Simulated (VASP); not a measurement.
These are PBE GGA, VASP's PBE PAW potentials (set 64) (plane waves; VASP) values and carry that method's errors.

Input for VASP

POSCAR:
```
Fe
1.0
 -1.4315200000   1.4315200000   1.4315200000
  1.4315200000  -1.4315200000   1.4315200000
  1.4315200000   1.4315200000  -1.4315200000
Fe
1
Cart
  0.0000000000   0.0000000000   0.0000000000
```

### KPOINTS
```
Automatic mesh
0
gamma
  16 16 16
```

### INCAR
```
ALGO = Normal
EDIFF = 1E-6
EDIFFG = -0.01
ENCUT = 400
GGA = PE
IBRION = 2
ISIF = 3
ISMEAR = 1
ISPIN = 2
LASPH = T
LCHARG = F
LMAXMIX = 4
LORBIT = 10
LREAL = F
LWAVE = F
NELM = 100
NSW = 60
PREC = Accurate
SIGMA = 0.1
SYSTEM = Fe
```

POTCAR, in this order: Fe (PBE.64 set). Program: vasp_std. The INCAR's line for the spin-polarised start is left out here.

Output of the run:

File OSZICAR:
```
       N       E                     dE             d eps       ncg     rms          rms(c)
DAV:   1     0.121383739458E+02    0.12138E+02   -0.35411E+03  5548   0.882E+02
DAV:   2    -0.895636174337E+01   -0.21095E+02   -0.19662E+02  5300   0.116E+02
DAV:   3    -0.919328690108E+01   -0.23693E+00   -0.23626E+00  5830   0.169E+01
DAV:   4    -0.919441780578E+01   -0.11309E-02   -0.11308E-02  5760   0.110E+00
DAV:   5    -0.919442898627E+01   -0.11180E-04   -0.11181E-04  5633   0.966E-02    0.110E+01
DAV:   6    -0.832294880610E+01    0.87148E+00   -0.13511E+01  5528   0.580E+01    0.571E+00
DAV:   7    -0.824365892066E+01    0.79290E-01   -0.89235E-01  5525   0.145E+01    0.328E+00
DAV:   8    -0.824027332154E+01    0.33856E-02   -0.83822E-03  6466   0.790E-01    0.148E+00
DAV:   9    -0.823304510652E+01    0.72282E-02   -0.15041E-02  6574   0.109E+00    0.496E-01
DAV:  10    -0.823381994295E+01   -0.77484E-03   -0.19097E-04  5762   0.173E-01    0.363E-01
DAV:  11    -0.823447665700E+01   -0.65671E-03   -0.18427E-03  6290   0.452E-01    0.414E-02
DAV:  12    -0.823448659890E+01   -0.99419E-05   -0.17910E-05  5791   0.467E-02    0.294E-02
DAV:  13    -0.823449156266E+01   -0.49638E-05   -0.88014E-06  5399   0.328E-02    0.132E-02
DAV:  14    -0.823448967580E+01    0.18869E-05   -0.10963E-06  2685   0.131E-02    0.111E-03
DAV:  15    -0.823448962560E+01    0.50196E-07   -0.55602E-08  2625   0.280E-03
   1 F= -.82344896E+01 E0= -.82345972E+01  d E =-.823449E+01  mag=     2.2720
       N       E                     dE             d eps       ncg     rms          rms(c)
DAV:   1    -0.855252333288E+01   -0.31803E+00   -0.68455E+00  5438   0.451E+01    0.553E+00
DAV:   2    -0.825993819953E+01    0.29259E+00   -0.29220E+00  5488   0.264E+01    0.448E+00
DAV:   3    -0.824192062045E+01    0.18018E-01   -0.14315E-01  5564   0.599E+00    0.173E+00
DAV:   4    -0.823901175326E+01    0.29089E-02   -0.17156E-03  5517   0.633E-01    0.338E-01
DAV:   5    -0.823660361922E+01    0.24081E-02   -0.40187E-03  5902   0.576E-01    0.607E-02
DAV:   6    -0.823663234450E+01   -0.28725E-04   -0.80531E-05  5470   0.115E-01    0.327E-02
DAV:   7    -0.823663075296E+01    0.15915E-05   -0.65326E-06  5410   0.457E-02    0.156E-02
DAV:   8    -0.823662824453E+01    0.25084E-05   -0.77594E-07  3531   0.118E-02    0.486E-03
DAV:   9    -0.823662856399E+01   -0.31946E-06   -0.63120E-08  2616   0.370E-03
   2 F= -.82366286E+01 E0= -.82365594E+01  d E =-.213894E-02  mag=     2.1238
       N       E                     dE             d eps       ncg     rms          rms(c)
DAV:   1    -0.830942766451E+01   -0.72799E-01   -0.15150E+00  5424   0.219E+01    0.258E+00
DAV:   2    -0.824927006524E+01    0.60158E-01   -0.73359E-01  5484   0.126E+01    0.221E+00
DAV:   3    -0.824271763352E+01    0.65524E-02   -0.43179E-02  5577   0.329E+00    0.827E-01
DAV:   4    -0.824206721021E+01    0.65042E-03   -0.47164E-04  5573   0.368E-01    0.173E-01
DAV:   5    -0.824151864052E+01    0.54857E-03   -0.80942E-04  5409   0.295E-01    0.364E-02
DAV:   6    -0.824152975432E+01   -0.11114E-04   -0.13294E-05  5388   0.562E-02    0.199E-02
DAV:   7    -0.824153094424E+01   -0.11899E-05   -0.23448E-06  2860   0.160E-02    0.593E-03
DAV:   8    -0.824153237778E+01   -0.14335E-05   -0.68445E-07  2654   0.107E-02    0.263E-03
DAV:   9    -0.824153244884E+01   -0.71060E-07   -0.50728E-08  2613   0.298E-03
   3 F= -.82415324E+01 E0= -.82415812E+01  d E =-.704282E-02  mag=     2.2117
```

**OUTCAR**
```
------------------------ aborting loop because EDIFF is reached ----------------------------------------
  FORCE on cell =-STRESS in cart. coord.  units (eV):
  Direction    XX          YY          ZZ          XY          YZ          ZX
  --------------------------------------------------------------------------------------
  Total       -0.0016541     -0.0016541     -0.0016541      0.0000000      0.0000000      0.0000000
  in kB       -0.2336250     -0.2336250     -0.2336250      0.0000000      0.0000000      0.0000000
  external PRESSURE =      -0.2336250 kB  Pullay stress =       0.0000000 kB
  volume of cell :       11.34
      direct lattice vectors                 reciprocal lattice vectors
    -1.415452491  1.415452491  1.415452491     0.000000000  0.353243930  0.353243930
     1.415452491 -1.415452491  1.415452491     0.353243930  0.000000000  0.353243930
     1.415452491  1.415452491 -1.415452491     0.353243930  0.353243930  0.000000000
 POSITION                                       TOTAL-FORCE (eV/Angst)
 -----------------------------------------------------------------------------------
      0.00000      0.00000      0.00000         0.000000      0.000000      0.000000
 -----------------------------------------------------------------------------------
    total drift:                                0.000000      0.000000      0.000000
  FREE ENERGIE OF THE ION-ELECTRON SYSTEM (eV)
  ---------------------------------------------------
  free  energy   TOTEN  =        -8.2415324488 eV

  energy  without entropy=       -8.2416785587  energy(sigma->0) =       -8.24158115

 total charge

# of ion       s       p       d       tot
------------------------------------------
    1        0.488   0.542   6.241   7.271

 magnetization (x)

# of ion       s       p       d       tot
------------------------------------------
    1       -0.014  -0.054   2.274   2.207

 reached required accuracy - stopping structural energy minimisation
```
(Selected blocks of OUTCAR.)

**CONTCAR**
```
Fe
   1.00000000000000
    -1.4154524909865678    1.4154524909865678    1.4154524909865678
     1.4154524909865678   -1.4154524909865678    1.4154524909865678
     1.4154524909865678    1.4154524909865678   -1.4154524909865678
  Fe
     1
Direct
     0.0000000000000000    0.0000000000000000    0.0000000000000000
```

Energy and stress use the plane-wave basis of the starting cell. The run has a spin-polarised start.

The structure comes from a computed database's Fe entry (Im-3m); how it stands against other phases isn't given here. This run relaxes it. Symmetry was kept, so distortions that lower it aren't found.
